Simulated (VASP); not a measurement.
```xyz
2
Lattice="2.9799 0.0000 0.0000 0.0000 2.9799 0.0000 0.0000 0.0000 2.9799" Properties=species:S:1:pos:R:3 pbc="T T T"
Sc     1.4900     1.4900     1.4900
Co     0.0000     0.0000     0.0000
```

All values below come from r2SCAN meta-GGA, VASP's PBE PAW potentials (set 64) (plane waves; VASP). Settings: 480 eV cut-off, 10×10×10 Γ-centred mesh, first-order Methfessel-Paxton smearing of 0.10 eV, potentials Sc_sv Co.

The run has a spin-polarised start, and the cell above is already compressed: it isn't the zero-pressure one.

Task: The ions, cell shape and volume at an external pressure of 20.0 GPa are relaxed. Which structure does the run end with?

Result: 
```xyz
2
Lattice="2.9954 0.0000 0.0000 0.0000 2.9954 0.0000 0.0000 0.0000 2.9954" Properties=species:S:1:pos:R:3 pbc="T T T"
Sc     1.4977     1.4977     1.4977
Co     0.0000     0.0000     0.0000
```
Space group Pm-3m (221), at a tolerance of 0.03 Å. The cell ends with 0.30 μB, on the sites -0.33 0.82 μB.

Task: How do energy and volume change from the first to the last step?

Result: The energy (σ→0) changes by -27.7 meV/atom and the volume by +1.6 %, in 3 ionic steps.

The structure comes from a computed database's ScCo entry (Pm-3m); how it stands against other phases isn't given here. This run relaxes it under an external pressure of 20 GPa, from a cell compressed to 22.8 GPa, which is why the volume grows and the energy falls. Symmetry was kept, so distortions that lower it aren't found.
